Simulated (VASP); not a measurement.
Calculation: PBE GGA, VASP's PBE PAW potentials (set 64) (plane waves; VASP).

VASP ran on this input.

### INCAR
```
SYSTEM = NbN
PREC = Accurate
ENCUT = 520
EDIFF = 1E-6
NELM = 100
ALGO = Normal
LREAL = .FALSE.
LASPH = .TRUE.
ISMEAR = 1
SIGMA = 0.1
GGA = PE
LMAXMIX = 4
LWAVE = .FALSE.
LCHARG = .FALSE.
ISIF = 2
ISYM = 1
```

### POSCAR
```
NbN
1
    0.0000000000     2.2389000000     2.2389000000
    2.2389000000     0.0000000000     2.2389000000
    2.2389000000     2.2389000000     0.0000000000
Nb N
1 1
Direct
  0.0000000000   0.0000000000   0.0000000000
  0.5000000000   0.5000000000   0.5000000000
```

**KPOINTS**
```
Automatic
0
G
13 13 13
0 0 0
```

POTCAR, in this order: Nb_sv N (PBE.64 set). Program: vasp_std.

Question: What does the run give for the energy per atom (σ→0), pressure, band gap (on the k-mesh)?

Answer: 
| Quantity | Value |
|---|---|
| energy per atom (σ→0) | -10.255 eV/atom |
| band gap (on the k-mesh) | none (metal, semimetal or under 0.01 eV) |
| pressure | -11.40 GPa |

OSZICAR:
```
...
DAV:   7    -0.205294388859E+02    0.18520E+00   -0.10261E+00  3266   0.109E+01    0.255E+00
DAV:   8    -0.205125531058E+02    0.16886E-01   -0.19766E-01  3064   0.500E+00    0.782E-01
DAV:   9    -0.205093112514E+02    0.32419E-02   -0.32978E-02  3074   0.204E+00    0.453E-01
DAV:  10    -0.205093488921E+02   -0.37641E-04   -0.20965E-03  3194   0.583E-01    0.144E-01
DAV:  11    -0.205092493271E+02    0.99565E-04   -0.78159E-04  3098   0.288E-01    0.435E-02
DAV:  12    -0.205092479032E+02    0.14239E-05   -0.55296E-05  2862   0.812E-02    0.638E-03
DAV:  13    -0.205092476275E+02    0.27575E-06   -0.34170E-06  2581   0.230E-02
   1 F= -.20509248E+02 E0= -.20509496E+02  d E =0.743823E-03
```

The compound is NbN in the rock salt structure, the cubic δ form, which competes with hexagonal ones. The cell was not relaxed at this level. The run is one of a series of settings (ISYM = 1 against the base run), some of them coarse on purpose. VASP warned that the highest band is occupied, so more bands are needed.
